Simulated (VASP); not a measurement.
# Vacuum and the quasiparticle gap of a sheet of GaS, part 5 of 5

Wanted: the quasiparticle gap of a sheet of GaS, and how far the repeats disturb it.

VASP 6.6.1, plane waves and PAW; the level of theory is named at each step.

So far, quasiparticle gap on the mesh (eV): step 5 (G0W0, box 12 Å, bands in the sums 248) 3.86; step 8 (G0W0, box 13.5 Å, bands in the sums 280, height 13.5) 3.90; step 11 (G0W0, box 15 Å, bands in the sums 312, height 15) 3.93.

## 14. G0W0, box 19 Å, bands in the sums 392, height 19

This step: G0W0 on PBE; plane waves and PAW (Ga_d_GW, S_GW) (VASP 6.6.1).

INCAR reads:

```
SYSTEM = GaS
PREC = Accurate
ENCUT = 430
ISMEAR = 0
SIGMA = 0.01
LREAL = .FALSE.
GGA = PE
NBANDS = 392
ALGO = EVGW0
NELMGW = 1
ENCUTGW = 90
NOMEGA = 48
PRECFOCK = Fast
NBANDSGW = 32
LWAVE = .FALSE.
LCHARG = .FALSE.
```

POSCAR reads:

```
GaS
1.0
    3.4771060000      0.0000000000      0.0000000000
   -1.7385530000      3.0112621277      0.0000000000
    0.0000000000      0.0000000000     19.0000000000
Ga S
2 2
Direct
    0.3333333333      0.6666666667      0.5648551341
    0.3333333333      0.6666666667      0.4351448659
    0.6666666667      0.3333333333      0.6255931275
    0.6666666667      0.3333333333      0.3744068725
```

KPOINTS reads:

```
Automatic mesh
0
Gamma
9 9 1
0 0 0
```

Potentials, in the order of the species: Ga_d_GW and S_GW (PBE family, release 64).

The run is started by

```console
> mpirun -np 8 vasp_std
```

Output:

```text
[banner, memory and clock lines left out]
running    8 mpi-ranks, on    1 nodes
[...]
[... a notice as in an earlier step ...]

 [... a notice as in an earlier step ...]

 LDA part: xc-table for (Slater+PW92), standard interpolation
 found WAVECAR, reading the header
 POSCAR, INCAR and KPOINTS ok, starting setup
[...]
reading WAVECAR
 the WAVECAR file was read successfully
 initial charge from wavefunction
 available memory per node:    140.74 GB, setting MAXMEM to    144119

 The Fermi energy was updated, please check that it is located mid-gap
 values below the HOMO (VB) or above the LUMO (CB) will cause erroneous energies
 E-fermi :  -1.0622

 calculate exact exchange contribution
 the WAVEDER file was read successfully
energies w=
    0.000    0.000    0.495    0.000    0.988    0.000    1.477    0.000
    1.960    0.000    2.437    0.000    2.906    0.000    3.366    0.000
    3.818    0.000    4.262    0.000    4.698    0.000    5.126    0.000
[...]
total number of BLAS operations      20972.73 Gflops
NQ=   8    0.3333    0.1111    0.0000,
|.........|.........|.........|.........|.........|.........|.........|.........
 performed      20545000 updates of chi_q(r,r)
 total number of BLAS operations      24743.83 Gflops
NQ=   9    0.4444    0.1111    0.0000,
|.........|.........|.........|.........|.........|.........|.........|.........
 performed      23273000 updates of chi_q(r,r)
 total number of BLAS operations      27962.67 Gflops
NQ=  10    0.2222    0.2222    0.0000,
|.........|.........|.........|.........|.........|.........|.........|.........
 performed      26001000 updates of chi_q(r,r)
 total number of BLAS operations      31198.28 Gflops
NQ=  11    0.3333    0.2222    0.0000,
|.........|.........|.........|.........|.........|.........|.........|.........
 performed      29181000 updates of chi_q(r,r)
 total number of BLAS operations      34989.01 Gflops
NQ=  12    0.3333    0.3333    0.0000,
|.........|.........|.........|.........|.........|.........|.........|.........
 performed      30906000 updates of chi_q(r,r)
 total number of BLAS operations      37055.96 Gflops
 resolving degeneracies of screened two electron integrals

 calculate QP shifts <psi_nk| G(iteration)W_0 |psi_nk>: iteration 1
 entering main loop
```

The job ended after 10 min (8 MPI ranks of Intel Xeon Platinum 8559C (Emerald Rapids), shared host; peak memory 5.5 GiB).

From OUTCAR (step 14):

```text
 QP shifts <psi_nk| G(iteration)W_0 |psi_nk>: iteration 1
 for sc-GW calculations column KS-energies equals QP-energies in previous step
 and V_xc(KS)=  KS-energies - (<T + V_ion + V_H > + <T+V_H+V_ion>^1  + <V_x>^1)
 k-point   1 :       0.0000    0.0000    0.0000
  band No.  KS-energies  QP-energies   sigma(KS)   V_xc(KS)     V^pw_x(r,r')   Z            occupation Imag(sigma)
    ...
     16      -2.6756      -3.3863     -14.7572     -13.8190     -16.4340       0.7576       2.0000       0.0691
     17      -2.5956      -3.3477     -14.1529     -13.1613     -15.7277       0.7585       2.0000       0.0667
     18      -2.5956      -3.3477     -14.1529     -13.1613     -15.7277       0.7585       2.0000       0.0667
     19      -2.5956      -3.3477     -14.1529     -13.1613     -15.7277       0.7585       2.0000       0.0667
     20       0.9058       1.7400     -10.1522     -11.2085      -6.8247       0.7898       0.0000      -0.0312
     21       2.1134       2.9345     -10.0844     -11.1269      -6.3392       0.7876       0.0000      -0.0425
     22       3.6012       3.5196      -2.0509      -1.9599      -0.6686       0.8968       0.0000      -0.0314
     23       3.6395       3.8898      -4.2051      -4.4979      -1.9697       0.8550       0.0000      -0.0419
    ...

[... 1 part as in an earlier step ...]

[... 2 further parts left out ...]
[key lines of the parts left out:]
E-fermi :  -1.0622
```

The gap is now 4.003 eV, +144 meV against the lowest cell. Of the change against the lowest cell, -4 meV is already in the starting gap. The sheet keeps a typed, unrelaxed lattice constant, and the Coulomb interaction between its repeats isn't cut. Spin-orbit coupling is left out.

## 15. Ground state with more vacuum, box 24 Å, height 24

This step: PBE; plane waves and PAW (Ga_d_GW, S_GW) (VASP 6.6.1).

The cell is made 24 Å high around the same sheet, and the chain is run again; the band count grows with the volume, so that the sums reach the same energy.

INCAR reads:

```
SYSTEM = GaS
PREC = Accurate
ENCUT = 430
EDIFF = 1E-08
NELM = 100
ISMEAR = 0
SIGMA = 0.01
LREAL = .FALSE.
ALGO = Normal
GGA = PE
NBANDS = 25
LORBIT = 11
LWAVE = .TRUE.
LCHARG = .FALSE.
KPAR = 8
```

POSCAR reads:

```
GaS
1.0
    3.4771060000      0.0000000000      0.0000000000
   -1.7385530000      3.0112621277      0.0000000000
    0.0000000000      0.0000000000     24.0000000000
Ga S
2 2
Direct
    0.3333333333      0.6666666667      0.5513436478
    0.3333333333      0.6666666667      0.4486563522
    0.6666666667      0.3333333333      0.5994278926
    0.6666666667      0.3333333333      0.4005721074
```

KPOINTS is that of step 14.

The run is started by

```console
> mpirun -np 8 vasp_std
```

Output:

```text
[... set-up lines as in an earlier step ...]
 entering main loop
       N       E                     dE             d eps       ncg     rms          rms(c)
DAV:   1     0.346622821918E+03    0.34662E+03   -0.15552E+04   632   0.118E+03
DAV:   2     0.203498771502E+02   -0.32627E+03   -0.31974E+03   763   0.354E+02
DAV:   3    -0.154498834099E+02   -0.35800E+02   -0.35595E+02   822   0.149E+02
DAV:   4    -0.169750546475E+02   -0.15252E+01   -0.15240E+01  1096   0.346E+01
[...]
DAV:  23    -0.164736055837E+02   -0.71240E-07   -0.71124E-10   584   0.311E-04    0.196E-05
DAV:  24    -0.164736056532E+02   -0.69439E-07   -0.86026E-10   462   0.352E-04    0.110E-05
DAV:  25    -0.164736056577E+02   -0.45156E-08   -0.20495E-10   464   0.212E-04
   1 F= -.16473606E+02 E0= -.16473606E+02  d E =-.135609E-13
 writing wavefunctions
```

It took 26 s on 8 MPI ranks; peak memory 2.8 GiB.

From OUTCAR (step 15):

```text
  Total        3.3518213      3.3518213      0.0334595      0.0000000      0.0000000     -0.0000000
  in kB       21.3704515     21.3704515      0.2133301      0.0000000      0.0000000     -0.0000000
  external PRESSURE =      14.3180777 kB  Pullay stress =       0.0000000 kB

 POSITION                                       TOTAL-FORCE (eV/Angst)
 -----------------------------------------------------------------------------------
     -0.00000      2.00751     13.23225        -0.000000     -0.000000     -0.011612
     -0.00000      2.00751     10.76775         0.000000     -0.000000      0.011612
      1.73855      1.00375     14.38627        -0.000000      0.000000      0.036275
      1.73855      1.00375      9.61373        -0.000000      0.000000     -0.036275
 -----------------------------------------------------------------------------------
    total drift:                                0.000017     -0.000010     -0.000000

  FREE ENERGIE OF THE ION-ELECTRON SYSTEM (eV)
  ---------------------------------------------------
  free  energy   TOTEN  =       -16.4736056577 eV

  energy  without entropy=      -16.4736056577  energy(sigma->0) =      -16.47360566

[... 1 part as in an earlier step ...]

[... 2 further parts left out ...]
[key lines of the parts left out:]
E-fermi :  -3.2281
```

## 16. Empty bands, box 24 Å, height 24

The empty bands are made again, for the run that follows.

INCAR reads:

```
SYSTEM = GaS
PREC = Accurate
ENCUT = 430
ISMEAR = 0
SIGMA = 0.01
LREAL = .FALSE.
GGA = PE
NBANDS = 488
ALGO = Exact
NELM = 1
LWAVE = .TRUE.
LCHARG = .FALSE.
LOPTICS = .TRUE.
NEDOS = 1000
CSHIFT = 0.1
```

POSCAR is that of step 15.

KPOINTS is that of step 15.

The run is started by

```console
> mpirun -np 8 vasp_std
```

Output:

```text
[banner, memory and clock lines left out]
running    8 mpi-ranks, on    1 nodes
[...]
[... a notice as in an earlier step ...]

 LDA part: xc-table for (Slater+PW92), standard interpolation
 found WAVECAR, reading the header
  number of bands has changed, file:    25 present:   488
  trying to continue reading WAVECAR, but it might fail
 POSCAR, INCAR and KPOINTS ok, starting setup
[...]
reading WAVECAR
 random initialization beyond band           25
 the WAVECAR file was read successfully
 initial charge from wavefunction
 entering main loop
       N       E                     dE             d eps       ncg     rms          rms(c)
DIA:   1    -0.164736056642E+02   -0.16474E+02    0.00000E+00     0   0.000E+00
   1 F= -.16473606E+02 E0= -.16473606E+02  d E =-.134191E-61
 writing wavefunctions
 optical routines
 imaginary and real dielectric function
 recalculating local potential from charge density
 direction            1
 direction            2
 direction            3
```

The job ended after 9 min (8 MPI ranks; peak memory 9.1 GiB; 72 min of CPU time).

Parts of OUTCAR (step 16):

```text
  Total        3.3521513      3.3521513      0.0337884      0.0000000     -0.0000000      0.0000000
  in kB       21.3725559     21.3725559      0.2154270      0.0000000     -0.0000000      0.0000000
  external PRESSURE =      14.3201796 kB  Pullay stress =       0.0000000 kB

 POSITION                                       TOTAL-FORCE (eV/Angst)
 -----------------------------------------------------------------------------------
     -0.00000      2.00751     13.23225        -0.000000      0.000000     -0.011597
     -0.00000      2.00751     10.76775         0.000000     -0.000000      0.011597
      1.73855      1.00375     14.38627        -0.000000     -0.000000      0.036276
      1.73855      1.00375      9.61373        -0.000000     -0.000000     -0.036276
 -----------------------------------------------------------------------------------
    total drift:                                0.000017     -0.000010     -0.000000

  FREE ENERGIE OF THE ION-ELECTRON SYSTEM (eV)
  ---------------------------------------------------
  free  energy   TOTEN  =       -16.4736056642 eV

  energy  without entropy=      -16.4736056642  energy(sigma->0) =      -16.47360566

[... 1 part as in an earlier step ...]

[... 2 further parts left out ...]
[key lines of the parts left out:]
E-fermi :  -3.1611
```

WAVECAR now holds 488 bands for 38 electrons.

## 17. G0W0, box 24 Å, bands in the sums 488, height 24

This step: G0W0 on PBE; plane waves and PAW (Ga_d_GW, S_GW) (VASP 6.6.1).

INCAR reads:

```
SYSTEM = GaS
PREC = Accurate
ENCUT = 430
ISMEAR = 0
SIGMA = 0.01
LREAL = .FALSE.
GGA = PE
NBANDS = 488
ALGO = EVGW0
NELMGW = 1
ENCUTGW = 90
NOMEGA = 48
PRECFOCK = Fast
NBANDSGW = 32
LWAVE = .FALSE.
LCHARG = .FALSE.
```

POSCAR is that of step 16.

KPOINTS is that of step 16.

The run is started by

```console
> mpirun -np 8 vasp_std
```

Output:

```text
[banner, memory and clock lines left out]
running    8 mpi-ranks, on    1 nodes
[...]
[... a notice as in an earlier step ...]

 [... a notice as in an earlier step ...]

 LDA part: xc-table for (Slater+PW92), standard interpolation
 found WAVECAR, reading the header
 POSCAR, INCAR and KPOINTS ok, starting setup
[...]
reading WAVECAR
 the WAVECAR file was read successfully
 initial charge from wavefunction
 available memory per node:    137.50 GB, setting MAXMEM to    140795

 The Fermi energy was updated, please check that it is located mid-gap
 values below the HOMO (VB) or above the LUMO (CB) will cause erroneous energies
 E-fermi :  -1.9031

 calculate exact exchange contribution
 the WAVEDER file was read successfully
energies w=
    0.000    0.000    0.493    0.000    0.984    0.000    1.472    0.000
    1.954    0.000    2.429    0.000    2.896    0.000    3.355    0.000
    3.806    0.000    4.249    0.000    4.683    0.000    5.111    0.000
[...]
total number of BLAS operations      41735.39 Gflops
NQ=   8    0.3333    0.1111    0.0000,
|.........|.........|.........|.........|.........|.........|.........|.........
 performed      25695000 updates of chi_q(r,r)
 total number of BLAS operations      49274.28 Gflops
NQ=   9    0.4444    0.1111    0.0000,
|.........|.........|.........|.........|.........|.........|.........|.........
 performed      29106000 updates of chi_q(r,r)
 total number of BLAS operations      55719.97 Gflops
NQ=  10    0.2222    0.2222    0.0000,
|.........|.........|.........|.........|.........|.........|.........|.........
 performed      32517000 updates of chi_q(r,r)
 total number of BLAS operations      62086.33 Gflops
NQ=  11    0.3333    0.2222    0.0000,
|.........|.........|.........|.........|.........|.........|.........|.........
 performed      36490000 updates of chi_q(r,r)
 total number of BLAS operations      69532.62 Gflops
NQ=  12    0.3333    0.3333    0.0000,
|.........|.........|.........|.........|.........|.........|.........|.........
 performed      38651000 updates of chi_q(r,r)
 total number of BLAS operations      73770.41 Gflops
 resolving degeneracies of screened two electron integrals

 calculate QP shifts <psi_nk| G(iteration)W_0 |psi_nk>: iteration 1
 entering main loop
```

Run time: 20 min. Hardware: 8 MPI ranks; peak memory 7.7 GiB; 2.6 h of CPU time.

OUTCAR, selected parts (step 17):

```text
 QP shifts <psi_nk| G(iteration)W_0 |psi_nk>: iteration 1
 for sc-GW calculations column KS-energies equals QP-energies in previous step
 and V_xc(KS)=  KS-energies - (<T + V_ion + V_H > + <T+V_H+V_ion>^1  + <V_x>^1)
 k-point   1 :       0.0000    0.0000    0.0000
  band No.  KS-energies  QP-energies   sigma(KS)   V_xc(KS)     V^pw_x(r,r')   Z            occupation Imag(sigma)
    ...
     16      -3.5164      -4.2655     -14.8076     -13.8190     -16.4381       0.7577       2.0000       0.0676
     17      -3.4365      -4.2263     -14.2023     -13.1613     -15.7260       0.7587       2.0000       0.0660
     18      -3.4365      -4.2263     -14.2023     -13.1613     -15.7260       0.7587       2.0000       0.0660
     19      -3.4365      -4.2263     -14.2023     -13.1613     -15.7260       0.7587       2.0000       0.0660
     20       0.0648       0.9377     -10.1016     -11.2071      -6.8257       0.7896       0.0000      -0.0186
     21       1.2725       2.1337     -10.0349     -11.1281      -6.3353       0.7877       0.0000      -0.0270
     22       2.7467       2.9626      -3.7215      -3.9713      -1.7185       0.8642       0.0000      -0.0353
     23       2.8106       2.7810      -2.0322      -1.9992      -0.6882       0.8965       0.0000      -0.0306
    ...

[... 1 part as in an earlier step ...]

[... 2 further parts left out ...]
[key lines of the parts left out:]
E-fermi :  -1.9031
```

The gap is now 4.078 eV, +219 meV against the lowest cell. Of the change against the lowest cell, -4 meV is already in the starting gap. The sheet keeps a typed, unrelaxed lattice constant, and the Coulomb interaction between its repeats isn't cut. Spin-orbit coupling is left out.

## 18. Summary

This step: GW series: G0W0 on PBE; plane waves and PAW (VASP 6.6.1).

Derived from the runs above.

Gaps by cell height:

```tsv
cell height (Å)	bands	Kohn-Sham gap at PBE (eV)	quasiparticle gap (eV)	direct quasiparticle gap (eV)	cost (core minutes)
12	248	2.752	3.859	4.538	30.13
13.5	280	2.749	3.897	4.586	38.8
15	312	2.748	3.928	4.621	47.35
19	392	2.748	4.003	4.696	102.2
24	488	2.748	4.078	4.772	233.4
```

## 19. Outcome

```
G0W0 on PBE, 248 bands, ENCUTGW 90 eV, NOMEGA 48, mesh 9×9×1 : 2.752 → 3.859 eV
```

In words: G0W0 gives a quasiparticle gap of 3.859 eV on the mesh in the lowest cell, 1.11 eV over the PBE gap on the same mesh. On mesh and path the starting valence top lies at (0.121, 0.121) and the conduction bottom at (0.333, 0.333), so the starting gap is indirect. At the starting level the gap on the GW mesh lies within 20 meV of that on the path. From a height of 12 to 24 Å the starting gap changes by -4 meV and the G0W0 gap by +219 meV: the repeated sheets screen one another through the long-range Coulomb interaction, which isn't cut here. A line against one over the height, fitted to all points, misses them by up to 10 meV and gives 4.29 eV at infinite height. Fitted without the tallest cell, the line predicts 4.051 eV for it, against 4.078 eV computed. The in-plane mesh is fixed, and for a sheet its error grows with the height, so the extrapolated value isn't the converged gap of the free sheet. Bands, response cutoff and mesh weren't tested for convergence. In Ga_d_GW the d shell is in the valence without all the semicore s and p states of the same shell; those stay frozen in the core, and how far that moves the GW gap wasn't tested here. Spin-orbit coupling is left out; with Ga in the cell it can split or shift band edges, by an amount that depends on which atoms form them and isn't tested here. The in-plane lattice constant was typed and not relaxed; the sheet is compressed, by 5.1 N/m, and the gaps belong to that strained sheet. Not tabulated here, as repeats of values shown or as unfit to read for their mesh, reference level or band range: pressures of a box with vacuum or a charge (ground state, ground state with more vacuum, relaxation); gaps (empty bands, relaxation); eps2 curves (empty bands); eps1 curves and static values (empty bands).

[Lines on the potential files, build, host, timing and source positions are cut from VASP's logs without a mark.]

[Logs are printed without paths, hosts, clocks, repeated set-up lines and the standing remarks that a program may print on its own settings, such as how far it seeks lower states.]

[Hosts, paths, dates, database ids (printed as entryN), source tags and the programs' standing remarks are cut or masked in the printed files.]

[Pressures printed for these runs are not shown converged in the cutoff: they can be off by several GPa and have the wrong sign.]

[In band tables of VASP the shares of atoms and orbitals are scaled to a sum of 1 inside the atoms' spheres.]
